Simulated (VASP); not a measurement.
Level of theory: MS2 meta-GGA, VASP's PBE PAW potentials (set 64) (plane waves; VASP).

The input files of a VASP run:

KPOINTS:
```
Automatic mesh
0
Gamma
5 5 3
0 0 0
```

POSCAR:
```
PbI2
1
    2.2995172404    -3.9828808559    -0.0000000000
    2.2995172404     3.9828808559    -0.0000000000
   -0.0000000000     0.0000000000     7.3542286121
Pb I
1 2
Direct
  0.0000000000   0.0000000000   0.0000000000
  0.3333330000   0.6666670000   0.2521178035
  0.6666670000   0.3333330000   0.7478821965
```

### INCAR
```
ISIF  =  3   ! ions, shape and volume
LREAL  =  F
SIGMA  =  0.05
IBRION  =  2
LASPH  =  T
PREC  =  Accurate
SYSTEM  =  PbI2
ALGO  =  Normal
EDIFFG  =  -0.02   ! ionic stop
NSW  =  60
EDIFF  =  1E-6   ! SCF stop (eV)
ENCUT  =  520
LMIXTAU  =  T
LCHARG  =  F
LMAXMIX  =  4   ! l cut-off of mixed one-centre charges
NELM  =  100   ! most electronic steps
METAGGA  =  MS2
ISMEAR  =  0
LWAVE  =  F
```

POTCAR, in this order: Pb_d I (PBE.64 set). Program: vasp_std.

Output

### OSZICAR
```
       N       E                     dE             d eps       ncg     rms          rms(c)
DAV:   1     0.251124055281E+03    0.25112E+03   -0.11086E+04   432   0.129E+03
DAV:   2     0.307073620667E+02   -0.22042E+03   -0.21514E+03   456   0.323E+02
DAV:   3     0.722689152069E+01   -0.23480E+02   -0.23257E+02   590   0.116E+02
DAV:   4     0.653370371802E+01   -0.69319E+00   -0.69245E+00   520   0.229E+01
DAV:   5     0.651048598839E+01   -0.23218E-01   -0.23217E-01   580   0.418E+00    0.761E+00
DAV:   6     0.149170759152E+02    0.84066E+01   -0.22763E+01   452   0.858E+01    0.407E+00
DAV:   7     0.192765778898E+02    0.43595E+01   -0.27201E+00   432   0.198E+01    0.258E+00
DAV:   8     0.188456740618E+02   -0.43090E+00   -0.23980E+00   432   0.167E+01    0.158E+00
DAV:   9     0.205993245325E+02    0.17537E+01   -0.14063E+00   432   0.154E+01    0.449E-01
DAV:  10     0.205970801298E+02   -0.22444E-02   -0.36516E-02   452   0.207E+00    0.400E-01
DAV:  11     0.206069185347E+02    0.98384E-02   -0.12654E-01   432   0.412E+00    0.470E-01
DAV:  12     0.205781994095E+02   -0.28719E-01   -0.30737E-02   432   0.180E+00    0.232E-01
DAV:  13     0.205774866435E+02   -0.71277E-03   -0.37451E-03   440   0.676E-01    0.893E-02
DAV:  14     0.205773103151E+02   -0.17633E-03   -0.49779E-04   442   0.216E-01    0.103E-01
DAV:  15     0.205771374146E+02   -0.17290E-03   -0.65035E-04   434   0.276E-01    0.465E-02
DAV:  16     0.205768534351E+02   -0.28398E-03   -0.50166E-04   432   0.306E-01    0.392E-02
DAV:  17     0.205768016704E+02   -0.51765E-04   -0.49015E-05   444   0.760E-02    0.203E-02
DAV:  18     0.205768033342E+02    0.16638E-05   -0.11127E-05   458   0.417E-02    0.680E-03
DAV:  19     0.205767938133E+02   -0.95209E-05   -0.94752E-06   436   0.415E-02    0.412E-03
DAV:  20     0.205767958094E+02    0.19961E-05   -0.17872E-06   394   0.115E-02    0.310E-03
DAV:  21     0.205767944755E+02   -0.13339E-05   -0.62102E-07   324   0.891E-03    0.140E-03
DAV:  22     0.205767950104E+02    0.53483E-06   -0.26397E-07   222   0.485E-03
   1 F= 0.20576795E+02 E0= 0.20576795E+02  d E =0.205768E+02
```

### OUTCAR
```
------------------------ aborting loop because EDIFF is reached ----------------------------------------
  FORCE on cell =-STRESS in cart. coord.  units (eV):
  Direction    XX          YY          ZZ          XY          YZ          ZX
  --------------------------------------------------------------------------------------
  Total       -0.0194792     -0.0194792      0.0127643      0.0000000     -0.0000000     -0.0000000
  in kB       -0.2316754     -0.2316755      0.1518126      0.0000000     -0.0000000     -0.0000000
  external PRESSURE =      -0.1038461 kB  Pullay stress =       0.0000000 kB
  volume of cell :      134.71
      direct lattice vectors                 reciprocal lattice vectors
     2.299517240 -3.982880856  0.000000000     0.217436943 -0.125537273  0.000000000
     2.299517240  3.982880856  0.000000000     0.217436943  0.125537273  0.000000000
     0.000000000  0.000000000  7.354228612     0.000000000  0.000000000  0.135976192
 POSITION                                       TOTAL-FORCE (eV/Angst)
 -----------------------------------------------------------------------------------
      0.00000      0.00000      0.00000         0.000000      0.000000      0.000000
      2.29952      1.32763      1.85413        -0.000000     -0.000000      0.001350
      2.29952     -1.32763      5.50010         0.000000      0.000000     -0.001350
 -----------------------------------------------------------------------------------
    total drift:                                0.000000     -0.000000      0.000000
  FREE ENERGIE OF THE ION-ELECTRON SYSTEM (eV)
  ---------------------------------------------------
  free  energy   TOTEN  =        20.5767950104 eV

  energy  without entropy=       20.5767950104  energy(sigma->0) =       20.57679501

 reached required accuracy - stopping structural energy minimisation
```
(Selected blocks of OUTCAR.)

The compound is PbI2 in the 1T layered structure. It was relaxed first, which changed the volume by +7 %. The start is the result of an earlier pass.
